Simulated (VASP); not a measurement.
Computed with PBEsol GGA, VASP's PBE PAW potentials (set 64) (plane waves; VASP).

A VASP calculation is set up with these files.

POSCAR:
```
Sb
1
    4.2291411628     0.0000000000     0.0000000000
   -2.1145705814     3.6625436943     0.0000000000
    0.0000000000     0.0000000000     5.5164305954
Sb
3
Direct
  0.3332142389   0.0000000000   0.8333330000
  1.0000000000   0.3332142388   0.1666670000
  0.6667857611   0.6667857612   0.5000000000
```

### INCAR
```
# general
SYSTEM  = Sb
PREC    = Accurate
ENCUT   = 400
LREAL   = .FALSE.
LASPH   = .TRUE.

# electronic loop
EDIFF   = 1E-6
NELM    = 100
ALGO    = Normal
LMAXMIX = 4

# smearing
ISMEAR  = 1
SIGMA   = 0.1

# functional
GGA     = PS

# ions
IBRION  = 2
NSW     = 60
ISIF    = 3
EDIFFG  = -0.02

# output
LWAVE   = .FALSE.
LCHARG  = .FALSE.
```

**KPOINTS**
```
kpoints
0
G
 8 8 5
```

POTCAR, in this order: Sb (PBE.64 set). Program: vasp_std.

The resulting files:

### OSZICAR
```
       N       E                     dE             d eps       ncg     rms          rms(c)
DAV:   1     0.511376133823E+02    0.51138E+02   -0.41885E+03   880   0.833E+02
DAV:   2    -0.103151344423E+02   -0.61453E+02   -0.58955E+02  1134   0.149E+02
DAV:   3    -0.135183044386E+02   -0.32032E+01   -0.31087E+01  1064   0.382E+01
DAV:   4    -0.135663854668E+02   -0.48081E-01   -0.47757E-01  1130   0.504E+00
DAV:   5    -0.135670957661E+02   -0.71030E-03   -0.70980E-03  1057   0.588E-01    0.350E+00
DAV:   6    -0.135626907748E+02    0.44050E-02   -0.81974E-04  1135   0.260E-01    0.208E+00
DAV:   7    -0.135594866363E+02    0.32041E-02   -0.15934E-03  1021   0.363E-01    0.673E-02
DAV:   8    -0.135595243829E+02   -0.37747E-04   -0.65070E-05  1129   0.647E-02    0.114E-02
DAV:   9    -0.135595273723E+02   -0.29894E-05   -0.29025E-06   997   0.141E-02    0.267E-03
DAV:  10    -0.135595269891E+02    0.38322E-06   -0.34845E-07   656   0.448E-03
   1 F= -.13559527E+02 E0= -.13558991E+02  d E =-.135595E+02
       N       E                     dE             d eps       ncg     rms          rms(c)
DAV:   1    -0.135805637098E+02   -0.21036E-01   -0.33497E-01   880   0.336E+00    0.337E-01
DAV:   2    -0.135783058704E+02    0.22578E-02   -0.65280E-03   930   0.611E-01    0.190E-01
DAV:   3    -0.135768072170E+02    0.14987E-02   -0.28890E-03   957   0.302E-01    0.546E-02
DAV:   4    -0.135768091893E+02   -0.19722E-05   -0.45141E-05   993   0.522E-02    0.357E-02
DAV:   5    -0.135768088247E+02    0.36455E-06   -0.29323E-06   868   0.161E-02
   2 F= -.13576809E+02 E0= -.13577391E+02  d E =-.172818E-01
       N       E                     dE             d eps       ncg     rms          rms(c)
DAV:   1    -0.135844887354E+02   -0.76795E-02   -0.19084E-01   880   0.254E+00    0.246E-01
DAV:   2    -0.135833973502E+02    0.10914E-02   -0.36769E-03   924   0.458E-01    0.139E-01
DAV:   3    -0.135826403502E+02    0.75700E-03   -0.14327E-03   928   0.213E-01    0.385E-02
DAV:   4    -0.135826411268E+02   -0.77660E-06   -0.22362E-05   978   0.367E-02    0.251E-02
DAV:   5    -0.135826410516E+02    0.75197E-07   -0.13750E-06   636   0.115E-02
   3 F= -.13582641E+02 E0= -.13582711E+02  d E =-.231141E-01
       N       E                     dE             d eps       ncg     rms          rms(c)
DAV:   1    -0.135941575917E+02   -0.11516E-01   -0.28200E-01   895   0.316E+00    0.285E-01
DAV:   2    -0.135932355301E+02    0.92206E-03   -0.54702E-03   972   0.556E-01    0.163E-01
DAV:   3    -0.135924605462E+02    0.77498E-03   -0.14488E-03   913   0.221E-01    0.419E-02
DAV:   4    -0.135924609299E+02   -0.38362E-06   -0.24695E-05   999   0.387E-02    0.269E-02
DAV:   5    -0.135924595972E+02    0.13326E-05   -0.15612E-06   658   0.123E-02    0.432E-03
DAV:   6    -0.135924596709E+02   -0.73655E-07   -0.36343E-07   494   0.492E-03
   4 F= -.13592460E+02 E0= -.13592560E+02  d E =-.981862E-02
       N       E                     dE             d eps       ncg     rms          rms(c)
DAV:   1    -0.135947398884E+02   -0.22803E-02   -0.88255E-02   892   0.176E+00    0.159E-01
DAV:   2    -0.135944427320E+02    0.29716E-03   -0.16996E-03   963   0.312E-01    0.914E-02
DAV:   3    -0.135941982797E+02    0.24445E-03   -0.47164E-04   919   0.126E-01    0.238E-02
DAV:   4    -0.135941983952E+02   -0.11547E-06   -0.81541E-06   993   0.221E-02
   5 F= -.13594198E+02 E0= -.13594200E+02  d E =-.115573E-01
       N       E                     dE             d eps       ncg     rms          rms(c)
DAV:   1    -0.135942434269E+02   -0.45147E-04   -0.20281E-03   907   0.265E-01    0.255E-02
DAV:   2    -0.135942362031E+02    0.72238E-05   -0.38896E-05   960   0.471E-02    0.147E-02
DAV:   3    -0.135942312056E+02    0.49974E-05   -0.11961E-05   934   0.198E-02    0.370E-03
DAV:   4    -0.135942311850E+02    0.20661E-07   -0.17633E-07   494   0.346E-03
   6 F= -.13594231E+02 E0= -.13594171E+02  d E =-.115901E-01
       N       E                     dE             d eps       ncg     rms          rms(c)
DAV:   1    -0.135951125087E+02   -0.88130E-03   -0.30166E-02   883   0.102E+00    0.928E-02
DAV:   2    -0.135950071572E+02    0.10535E-03   -0.58148E-04   942   0.180E-01    0.522E-02
DAV:   3    -0.135949195903E+02    0.87567E-04   -0.15078E-04   928   0.713E-02    0.131E-02
DAV:   4    -0.135949196270E+02   -0.36659E-07   -0.25735E-06   962   0.125E-02
   7 F= -.13594920E+02 E0= -.13594637E+02  d E =-.688442E-03
```

File OUTCAR:
```
------------------------ aborting loop because EDIFF is reached ----------------------------------------
  FORCE on cell =-STRESS in cart. coord.  units (eV):
  Direction    XX          YY          ZZ          XY          YZ          ZX
  --------------------------------------------------------------------------------------
  Total        0.0591148      0.0591148     -0.0272305      0.0000000      0.0000000      0.0000000
  in kB        1.0985228      1.0985228     -0.5060208      0.0000000      0.0000000      0.0000000
  external PRESSURE =       0.5636750 kB  Pullay stress =       0.0000000 kB
  volume of cell :       86.22
      direct lattice vectors                 reciprocal lattice vectors
     4.343087801  0.000000000  0.000000000     0.230250929  0.132935435  0.000000000
    -2.171543900  3.761224378  0.000000000    -0.000000000  0.265870871  0.000000000
    -0.000000000 -0.000000000  5.278003696    -0.000000000 -0.000000000  0.189465574
 POSITION                                       TOTAL-FORCE (eV/Angst)
 -----------------------------------------------------------------------------------
     -0.72381      3.76122      4.39833        -0.000249      0.000000      0.000000
      3.61922      1.25377      0.87967         0.000124     -0.000215     -0.000000
      1.44768      2.50745      2.63900         0.000124      0.000215     -0.000000
 -----------------------------------------------------------------------------------
    total drift:                               -0.000357      0.000622      0.000005
  FREE ENERGIE OF THE ION-ELECTRON SYSTEM (eV)
  ---------------------------------------------------
  free  energy   TOTEN  =       -13.5949196270 eV

  energy  without entropy=      -13.5940704130  energy(sigma->0) =      -13.59463656

 reached required accuracy - stopping structural energy minimisation
```
(Selected blocks of OUTCAR.)

### CONTCAR
```
Sb
   1.00000000000000
     4.3430878008672957    0.0000000000000000    0.0000000000000001
    -2.1715439004336479    3.7612243784429604    0.0000000000000000
    -0.0000000000000000   -0.0000000000000000    5.2780036958114813
  Sb
     3
Direct
     0.3333411391065108    1.0000000000000000    0.8333330000000032
     0.9999999999999968    0.3333411390065024    0.1666669999999968
     0.6666588608934927    0.6666588609934977    0.5000000000000000
```

### OUTCAR
```
 val. band max:        7.4221094504   @ k =  -0.1250   0.5000   0.2000

 cond. band min:       7.4948132275   @ k =   0.0000   0.0000   0.4000


 Fermi energy:         7.4670271080

 k-point     1 :       0.0000    0.0000    0.0000
  band No.  band energies     occupation
      1      -5.2289      2.00000
      2      -0.4426      2.00000
      3      -0.4426      2.00000
      4       6.1140      2.00000
      5       6.1142      2.00000
      6       6.1142      2.00000
      7       6.1144      2.00000
      8       7.1482      2.00006
      9       7.1483      2.00006
     10      10.8331      0.00000
     11      10.8331      0.00000

 k-point     2 :       0.1250    0.0000    0.0000
  band No.  band energies     occupation
      1      -5.0723      2.00000
      2      -0.4551      2.00000
      3      -0.3952      2.00000
      4       4.4025      2.00000
      5       5.1317      2.00000
      6       5.5669      2.00000
      7       7.1817      2.00041
      8       8.0966     -0.00000
      9       8.9965     -0.00000
     10       9.6073      0.00000
     11      10.5400      0.00000

 k-point     3 :       0.2500    0.0000    0.0000
  band No.  band energies     occupation
      1      -4.6064      2.00000
      2      -0.7756      2.00000
      3      -0.2359      2.00000
      4       3.3073      2.00000
      5       4.3682      2.00000
      6       4.6671      2.00000
      7       7.6563     -0.02229
      8       8.1046     -0.00000
      9       9.0827     -0.00000
     10       9.9833      0.00000
     11      10.1812      0.00000

 k-point     4 :       0.3750    0.0000    0.0000
  band No.  band energies     occupation
      1      -3.8462      2.00000
      2      -1.6941      2.00000
      3      -0.0314      2.00000
      4       3.4150      2.00000
      5       3.8900      2.00000
      6       4.0288      2.00000
      7       5.8490      2.00000
      8       8.7023     -0.00000
      9       9.4796      0.00000
...
```

The result is a metal: the "val. band max" and "cond. band min" are only the levels on the mesh next to the Fermi energy, not the edges of a gap. Spin-orbit coupling is left out, though it shifts the bands of a heavy element like Sb.

The structure was generated: Sb was put into the trigonal-Se type (P3_121), which need not be its known phase. This run relaxes it. It ends in space group R-3m, where the chains are gone and each atom has six equal neighbours. Symmetry was kept, so distortions that lower it aren't found. The start is the result of an earlier pass.
